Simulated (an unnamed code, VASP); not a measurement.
# C111N ((4,0) C nanotube) in two plane-wave programs

One calculation is typed for both programs; each brings its own data sets. How far apart do they land? Of the first pair: The structure shown is the start of the unnamed-code relaxation below; VASP solves that cell, so the two are compared at the walk's first step.

Main program and level: unnamed code; plane waves, with VASP 6.6.1 beside it; PBE.

### 1. The structure

The cell holds 112 atoms: 111 C and 1 N. Cell: a = 9.932 Å, b = 9.932 Å, c = 29.514 Å, α = 90.0°, β = 90.0°, γ = 90.0°. Vacuum lies along a and b. The structure's axis is c.

### 2. The unnamed code: relaxation, PBE

The unnamed code runs on its default PAW (the set named soft_2) files.

The two programs are compared at the cell with which this relaxation starts, whose forces are those of its first step.

The input, input.yaml:

```yaml
crystal:
  lattice:
    - [9.932, 0.0, 0.0]
    - [0.0, 9.932, 0.0]
    - [0.0, 0.0, 29.5143822369]
  atoms:
    - { symbol: C, position: [0.330192775, 0.499977252, 0.00029528] }
    - { symbol: C, position: [0.499977252, 0.669761728, 0.00029528] }
    - { symbol: C, position: [0.499977252, 0.330192775, 0.00029528] }
    - { symbol: C, position: [0.669761728, 0.499977252, 0.00029528] }
    - { symbol: C, position: [0.330192775, 0.499977252, 0.047323768] }
    - { symbol: C, position: [0.499977252, 0.669761728, 0.047323768] }
    - { symbol: C, position: [0.499977252, 0.330192775, 0.047323768] }
    - { symbol: C, position: [0.669761728, 0.499977252, 0.047323768] }
    - { symbol: C, position: [0.37990611, 0.620048393, 0.071729675] }
    - { symbol: C, position: [0.37990611, 0.37990611, 0.071729675] }
    - { symbol: C, position: [0.620048393, 0.620048393, 0.071729675] }
    - { symbol: C, position: [0.620048393, 0.37990611, 0.071729675] }
    - { symbol: C, position: [0.37990611, 0.620048393, 0.118746516] }
    - { symbol: C, position: [0.37990611, 0.37990611, 0.118746516] }
    - { symbol: C, position: [0.620048393, 0.620048393, 0.118746516] }
    - { symbol: C, position: [0.620048393, 0.37990611, 0.118746516] }
    - { symbol: C, position: [0.330192775, 0.499977252, 0.143152422] }
    - { symbol: C, position: [0.499977252, 0.669761728, 0.143152422] }
    - { symbol: C, position: [0.499977252, 0.330192775, 0.143152422] }
    - { symbol: C, position: [0.669761728, 0.499977252, 0.143152422] }
    - { symbol: C, position: [0.330192775, 0.499977252, 0.190180911] }
    - { symbol: C, position: [0.499977252, 0.669761728, 0.190180911] }
    - { symbol: C, position: [0.499977252, 0.330192775, 0.190180911] }
    - { symbol: C, position: [0.669761728, 0.499977252, 0.190180911] }
    - { symbol: C, position: [0.37990611, 0.620048393, 0.214586818] }
    - { symbol: C, position: [0.37990611, 0.37990611, 0.214586818] }
    - { symbol: C, position: [0.620048393, 0.620048393, 0.214586818] }
    - { symbol: C, position: [0.620048393, 0.37990611, 0.214586818] }
    - { symbol: C, position: [0.37990611, 0.620048393, 0.261603659] }
    - { symbol: C, position: [0.37990611, 0.37990611, 0.261603659] }
[... 19 lines left out ...]
    - { symbol: "N", position: [0.499977252, 0.669761728, 0.428866708], spin: 0.3 }
[... 54 lines left out ...]
    - { symbol: C, position: [0.37990611, 0.620048393, 0.928872532] }
    - { symbol: C, position: [0.37990611, 0.37990611, 0.928872532] }
    - { symbol: C, position: [0.620048393, 0.620048393, 0.928872532] }
    - { symbol: C, position: [0.620048393, 0.37990611, 0.928872532] }
    - { symbol: C, position: [0.37990611, 0.620048393, 0.975889373] }
    - { symbol: C, position: [0.37990611, 0.37990611, 0.975889373] }
    - { symbol: C, position: [0.620048393, 0.620048393, 0.975889373] }
    - { symbol: C, position: [0.620048393, 0.37990611, 0.975889373] }
magnetization:
  spin_polarized: true
kpoints:
  mp_grid: { grid: [1, 1, 1] }
scf:
  occupations: { method: fermi_dirac, width: 0.1 }
hamiltonian:
  xc: pbe
relax:
  constraints:
    - { sites: [0, 1, 2, 3, 4, 5, 6, 7, 8, 9, 10, 11, 12, 13, 14, 15, 16, 17, 18, 19, 20, 21, 22, 23, 24, 25, 26, 27, 28, 29, 30, 31, 80, 81, 82, 83, 84, 85, 86, 87, 88, 89, 90, 91, 92, 93, 94, 95, 96, 97, 98, 99, 100, 101, 102, 103, 104, 105, 106, 107, 108, 109, 110, 111] }
  f_tol: 0.06
  max_steps: 35
basis:
  ecutwfc: "350 eV"
```

Started as:

```sh
$ dft run input.yaml --threads 4 --pin off --max-ram 16384MiB --backend cpu --events-out ev --progress --plain --runs-dir out
```

Numbers of over 12 decimals in the logs are rounded to 6 here.

Log:

```text
Warning: basis.ecutwfc = 350 eV is below the records' recommended 420 eV, and the density's cutoff is lower with it unless basis.ecutrho_ratio is high enough to keep the records' density cutoff: compare with a run at a higher cutoff
Engine: dft, aarch64-unknown-linux-gnu
Pseudopotentials: kind: paw
Pseudopotential: C, paw, valence charge 4, recommended cutoff 420 eV (normal), C.paw
Pseudopotential: N, paw, valence charge 5, recommended cutoff 420 eV (normal), N.paw
Functional definition: PBE
  parameter kappa = 0.804
  parameter beta = 0.066725
  exchange = pbe_x(kappa = kappa, mu = beta*pi^2/3)
  correlation = pbe_c(beta = beta)
Crystal: 112 atoms, lattice volume = 2911.435 Å³
Basis set: ecut = 350 eV, 43279 PW (Γ), exchange–correlation on 128×128×384 points (8 copies of the dense FFT grid, shifted against one another)
Bands: 337, of which v1, the nominal top of the filled ones, is band 225 counted from 1 (224 counted from 0)
Symmetry: 2 space group operations
Space group: Pm (ITA 6), of the structure as read, at distance tolerance 1.4e-4 Å
Magnetic group: BNS 6.18 (UNI 25), of the structure as read, at distance tolerance 1.4e-4 Å
k-points: 1
Non-local potential: C, projectors of the file, l = 0: 2, l = 1: 2, l = 2: 1
Non-local potential: N, projectors of the file, l = 0: 2, l = 1: 2, l = 2: 1
PAW form: soft (Blöchl's): semilocal exchange-correlation on the pseudo side does not see the compensation charge
PAW one-centre angular grid: C, 110 points (default); XC on 64 Gauss nodes
PAW one-centre angular grid: N, 110 points (default); XC on 64 Gauss nodes
Initial density: superposition of atomic densities (neutral atoms: chi_scale 0, normalization atom)
Starting moments: Σ|m| = 0.3 μB on 1 of 112 sites
Initial wavefunctions: pseudopotential atomic-orbital guess
Functional: x = pbe(κ = 0.804, μ = 0.219515), c = pbe(β = 0.066725)
SCF iter   1: F=—  HF=-28207.072709 eV  |F-HF|=—  |Δ(HF+E_count)|=         —  Δρ=3.58e-2 (↑3.57e-2 ↓3.58e-2)  dr2=1.50e2  dr2_m=3.26e-2  M=0.007 μB ∫|m|=0.104 μB  β_m=0.30  ethr=3.10e-3  ⟨swp⟩=6.0  Hψ=3143  notcnv=0  defer=108
preconditioner: auto → Resta (q_TF=auto, 1.998 Å⁻¹)  ε∞=1.9  [insulator: Δε(μ)=0.662 eV  Ē_g=15.107 eV  σ=0.100 eV  W_gap=0.82  n_scr=374 (ndim 8)  ℏωp=14.6 eV  f_vac=0.588  D(μ)=9.41/eV (n_scr^D=26)  ε∞_Penn≈1.9  vacuum switching on, ρ_ref=1.7e-2 e/Å³]
spin=Collinear: Resta preconditioning applied to the charge; magnetization (m = ρ↑ − ρ↓) channel mixes plain (no charge-response kernel on spin).
SCF iter   2: F=—  HF=-28174.158472 eV  |F-HF|=—  |Δ(HF+E_count)|=    3.29e1  Δρ=2.35e-2 (↑2.34e-2 ↓2.35e-2)  dr2=9.50e1  dr2_m=1.94e-2  M=0.007 μB ∫|m|=0.080 μB  β_m=0.30  ethr=3.10e-3  ⟨swp⟩=3.0  Hψ=1224  notcnv=0  defer=186
SCF iter   3: F=—  HF=-28204.237369 eV  |F-HF|=—  |Δ(HF+E_count)|=    3.01e1  Δρ=2.53e-2 (↑2.53e-2 ↓2.52e-2)  dr2=1.38e3  dr2_m=9.68e-3  M=0.011 μB ∫|m|=0.087 μB  β_m=0.30  ethr=3.10e-3  ⟨swp⟩=3.0  Hψ=1118  notcnv=0  defer=178
SCF iter   4: F=—  HF=-28154.226899 eV  |F-HF|=—  |Δ(HF+E_count)|=    5.00e1  Δρ=5.51e-3 (↑5.51e-3 ↓5.47e-3)  dr2=2.81e1  dr2_m=6.79e-3  M=0.003 μB ∫|m|=0.054 μB  β_m=0.30  ethr=3.10e-3  ⟨swp⟩=4.0  Hψ=1364  notcnv=0  defer=156
SCF iter   5: F=—  HF=-28157.331901 eV  |F-HF|=—  |Δ(HF+E_count)|=    3.11e0  Δρ=7.71e-3 (↑7.68e-3 ↓7.71e-3)  dr2=1.55e2  dr2_m=4.09e-3  M=0.008 μB ∫|m|=0.043 μB  β_m=0.30  ethr=3.10e-3  ⟨swp⟩=3.0  Hψ=802  notcnv=0  defer=176
SCF iter   6: F=—  HF=-28153.211490 eV  |F-HF|=—  |Δ(HF+E_count)|=    4.12e0  Δρ=3.16e-3 (↑3.16e-3 ↓3.16e-3)  dr2=6.83e0  dr2_m=2.34e-3  M=0.000 μB ∫|m|=0.036 μB  β_m=0.30  ethr=3.10e-3  ⟨swp⟩=3.0  Hψ=1402  notcnv=0  defer=168
SCF iter   7: F=—  HF=-28152.910758 eV  |F-HF|=—  |Δ(HF+E_count)|=   3.01e-1  Δρ=1.91e-3 (↑1.91e-3 ↓1.91e-3)  dr2=9.14e-1  dr2_m=1.41e-3  M=-0.000 μB ∫|m|=0.030 μB  β_m=0.30  ethr=1.52e-3  ⟨swp⟩=1.0  Hψ=776  notcnv=0  defer=180
SCF iter   8: F=—  HF=-28152.900747 eV  |F-HF|=—  |Δ(HF+E_count)|=   1.00e-2  Δρ=1.18e-3 (↑1.18e-3 ↓1.15e-3)  dr2=3.79e-1  dr2_m=8.50e-4  M=-0.000 μB ∫|m|=0.026 μB  β_m=0.30  ethr=2.03e-4  ⟨swp⟩=2.0  Hψ=598  notcnv=0  defer=180
Mixer restart at iter 8: flushing history
spin-set hold released at iteration 8 (site moments contracting): the magnetisation degrees of freedom join the quasi-Newton model from the next iteration; the mixer history was flushed
SCF iter   9: F=—  HF=-28153.018060 eV  |F-HF|=—  |Δ(HF+E_count)|=   1.17e-1  Δρ=1.30e-3 (↑1.28e-3 ↓1.30e-3)  dr2=3.35e0  dr2_m=5.10e-4  M=-0.000 μB ∫|m|=0.022 μB  β_m=0.11  ethr=8.44e-5  ⟨swp⟩=2.0  Hψ=1528  notcnv=0  defer=180  recentre
SCF iter  10: F=—  HF=-28152.895549 eV  |F-HF|=—  |Δ(HF+E_count)|=   1.23e-1  Δρ=9.78e-4 (↑9.78e-4 ↓9.60e-4)  dr2=4.69e-1  dr2_m=6.48e-4  M=-0.000 μB ∫|m|=0.024 μB  β_m=0.13  ethr=8.44e-5  ⟨swp⟩=2.0  Hψ=720  notcnv=0  defer=180
[...]
atom 107  C     -0.02607842    -0.04321713    -0.07471950
  atom 108  C     -0.02463017     0.02993656    -0.08363119
  atom 109  C      0.02467069    -0.02665282     0.07719544
  atom 110  C      0.02329291     0.02644185     0.08439829
  atom 111  C     -0.02467069    -0.02665282     0.07719544
  atom 112  C     -0.02329291     0.02644185     0.08439829
  max |Σ_I F_I| component: 1.87e-4 eV/Å
--- Relaxed structure (4 steps of the walk, 4 accepted, 0 SCFs on fresh bases) ---
  F+E_penalty+E_count = -28153.00933648 eV   max|allowed force component| = 3.104e-2 eV/Å
  atoms:
    - { symbol: C, position: [0.330192775125, 0.499977, 0.00029528] }
    - { symbol: C, position: [0.499977251625, 0.669761728, 0.00029528] }
    - { symbol: C, position: [0.499977251625, 0.330192775, 0.00029528] }
    - { symbol: C, position: [0.669761728125, 0.499977, 0.00029528] }
    - { symbol: C, position: [0.330192775125, 0.499977, 0.047324] }
    - { symbol: C, position: [0.499977251625, 0.669761728, 0.047324] }
    - { symbol: C, position: [0.499977251625, 0.330192775, 0.047324] }
    - { symbol: C, position: [0.669761728125, 0.499977, 0.047324] }
    - { symbol: C, position: [0.379906110125, 0.620048393, 0.071730] }
    - { symbol: C, position: [0.379906110125, 0.37990611, 0.071730] }
    - { symbol: C, position: [0.620048393125, 0.620048393, 0.071730] }
    - { symbol: C, position: [0.620048393125, 0.37990611, 0.071730] }
    - { symbol: C, position: [0.379906110125, 0.620048393, 0.118746516] }
    - { symbol: C, position: [0.379906110125, 0.37990611, 0.118746516] }
    - { symbol: C, position: [0.620048393125, 0.620048393, 0.118746516] }
    - { symbol: C, position: [0.620048393125, 0.37990611, 0.118746516] }
    - { symbol: C, position: [0.330192775125, 0.499977, 0.143152422] }
    - { symbol: C, position: [0.499977251625, 0.669761728, 0.143152422] }
    - { symbol: C, position: [0.499977251625, 0.330192775, 0.143152422] }
    - { symbol: C, position: [0.669761728125, 0.499977, 0.143152422] }
    - { symbol: C, position: [0.330192775125, 0.499977, 0.190180911] }
    - { symbol: C, position: [0.499977251625, 0.669761728, 0.190180911] }
    - { symbol: C, position: [0.499977251625, 0.330192775, 0.190180911] }
    - { symbol: C, position: [0.669761728125, 0.499977, 0.190180911] }
[...]
- { symbol: N, position: [0.499977251625, 0.664607, 0.428438] }
[...]
- { symbol: C, position: [0.379906110125, 0.620048393, 0.928872532] }
    - { symbol: C, position: [0.379906110125, 0.37990611, 0.928872532] }
    - { symbol: C, position: [0.620048393125, 0.620048393, 0.928872532] }
    - { symbol: C, position: [0.620048393125, 0.37990611, 0.928872532] }
    - { symbol: C, position: [0.379906110125, 0.620048393, 0.975889] }
    - { symbol: C, position: [0.379906110125, 0.37990611, 0.975889] }
    - { symbol: C, position: [0.620048393125, 0.620048393, 0.975889] }
    - { symbol: C, position: [0.620048393125, 0.37990611, 0.975889] }
```

It took 2.8 min on 4 threads of Arm Neoverse V1, shared host; peak memory 3.8 GiB.

### 3. VASP: single point, PBE, start cell, pair 1

The same cell, functional, mesh and smearing now go to VASP, with its own data sets.

Lines of VASP's logs that name or quote its potential files are left out.

The input, INCAR:

```
SYSTEM = C111N
PREC = Accurate
ENCUT = 520
EDIFF = 1E-06
NELM = 200
ISMEAR = -1
SIGMA = 0.1
LREAL = Auto
ALGO = Normal
GGA = PE
NBANDS = 304
ISPIN = 2
MAGMOM = -0 0 -0 -0 0 -0 0 0 0 -0 0 -0 0 0 0 0 -0 -0 -0 -0 0 -0 0 0 0 -0 0 -0 -0 0 -0 0 0 0 -0 0 -0 -0 0 -0 0 0 0 0 -0 -0 -0 -0 0 0 0 -0 0 -0 -0 0 0 0 0 -0 -0 -0 -0 0 0 -0 0 -0 -0 0 -0 0 -0 0 -0 -0 0 -0 0 -0 0 -0 -0 0 -0 0 0 -0 -0 -0 -0 -0 0 -0 0 -0 0 -0 -0 0 -0 0 0 0 -0 0 -0 -0 0 -0 0 -0
LORBIT = 11
LWAVE = .FALSE.
LCHARG = .FALSE.
ISIF = 2
LASPH = .TRUE.
GGA_COMPAT = .FALSE.
NCORE = 4
```

The input, POSCAR:

```
C111N
1.0
    9.9320000000      0.0000000000      0.0000000000
    0.0000000000      9.9320000000      0.0000000000
    0.0000000000      0.0000000000     29.5143822369
C N
111 1
Direct
    0.3301928112      0.4999772453      0.0002952798
    0.4999772453      0.6697616794      0.0002952798
    0.4999772453      0.3301928111      0.0002952798
    0.6697616794      0.4999772453      0.0002952798
    0.3301928112      0.4999772453      0.0473237755
    0.4999772453      0.6697616794      0.0473237755
    0.4999772453      0.3301928111      0.0473237755
    0.6697616794      0.4999772453      0.0473237755
    0.3799060612      0.6200484293      0.0717296735
    0.3799060612      0.3799060612      0.0717296735
    0.6200484293      0.6200484293      0.0717296735
    0.6200484293      0.3799060612      0.0717296735
    0.3799060612      0.6200484293      0.1187465139
    0.3799060612      0.3799060612      0.1187465139
    0.6200484293      0.6200484293      0.1187465139
    0.6200484293      0.3799060612      0.1187465139
    0.3301928112      0.4999772453      0.1431524118
    0.4999772453      0.6697616794      0.1431524118
    0.4999772453      0.3301928111      0.1431524118
    0.6697616794      0.4999772453      0.1431524118
    0.3301928112      0.4999772453      0.1901809076
    0.4999772453      0.6697616794      0.1901809076
    0.4999772453      0.3301928111      0.1901809076
    0.6697616794      0.4999772453      0.1901809076
    0.3799060612      0.6200484293      0.2145868055
    0.3799060612      0.3799060612      0.2145868055
    0.6200484293      0.6200484293      0.2145868055
    0.6200484293      0.3799060612      0.2145868055
    0.3799060612      0.6200484293      0.2616036459
    0.3799060612      0.3799060612      0.2616036459
[... 76 atom lines left out ...]
    0.6200484293      0.3799060612      0.9288725334
    0.3799060612      0.6200484293      0.9758893738
    0.3799060612      0.3799060612      0.9758893738
    0.6200484293      0.6200484293      0.9758893738
    0.6200484293      0.3799060612      0.9758893738
    0.4999772453      0.6697616794      0.4288667097
```

The input, KPOINTS:

```
Automatic mesh
0
Gamma
1 1 1
0 0 0
```

Potentials, in the order of the species: C and N (PBE family, release 64).

Started as:

```sh
$ mpirun -np 16 vasp_gam
```

Log:

```text
[banner, memory and clock lines left out]
running   16 mpi-ranks, on    1 nodes
[...]
LDA part: xc-table for (Slater+PW92), standard interpolation
 POSCAR, INCAR and KPOINTS ok, starting setup
[...]
entering main loop
       N       E                     dE             d eps       ncg     rms          rms(c)
DAV:   1     0.486786699650E+04    0.48679E+04   -0.20698E+05  1264   0.128E+03
DAV:   2    -0.220999451745E+03   -0.50889E+04   -0.48752E+04  1888   0.302E+02
DAV:   3    -0.982617854202E+03   -0.76162E+03   -0.75247E+03  1488   0.128E+02
DAV:   4    -0.101115158875E+04   -0.28534E+02   -0.28324E+02  1496   0.294E+01
[...]
DAV:  22    -0.949807630913E+03   -0.30183E-03   -0.16380E-05  1136   0.450E-03    0.262E-03
DAV:  23    -0.949807659816E+03   -0.28903E-04   -0.29169E-06  1104   0.208E-03    0.124E-03
DAV:  24    -0.949807660313E+03   -0.49762E-06   -0.66068E-07   968   0.116E-03
   1 F= -.94980766E+03 E0= -.94957682E+03  d E =-.461685E+00  mag=    -0.0000
```

Hardware: 16 MPI ranks of Intel Xeon Platinum 8259CL at 2.50GHz (Skylake/Cascade Lake), shared host.

From OUTCAR (step 3):

```text
 magnetization (x)
# of ion       s       p       d       tot
------------------------------------------
    1       -0.000   0.000   0.000   0.000
    2       -0.000  -0.000   0.000  -0.000
    3       -0.000   0.000   0.000   0.000
    4       -0.000   0.000   0.000   0.000
    5       -0.000  -0.000   0.000  -0.000
    6       -0.000   0.000   0.000  -0.000
[...]
110       -0.000   0.000   0.000   0.000
  111       -0.000  -0.000   0.000  -0.000
  112        0.000  -0.000   0.000  -0.000
--------------------------------------------------
tot          0.000   0.000   0.000   0.000
```

This run allows spin, but its moments start at zero, where symmetry between the spins tends to hold them. Its electron count is odd, so without a moment it is a metal by construction.

(Continued in part 2 of 2.)

[Lines on the potential files, build, host, timing and source positions are cut from VASP's logs without a mark.]

[Logs are printed without paths, hosts, clocks, repeated set-up lines and the standing remarks that a program may print on its own settings, such as how far it seeks lower states.]

[Hosts, paths, dates, database ids (printed as entryN), source tags and the programs' standing remarks are cut or masked in the printed files.]

[VASP runs that did not converge can be left out without a line of their own.]
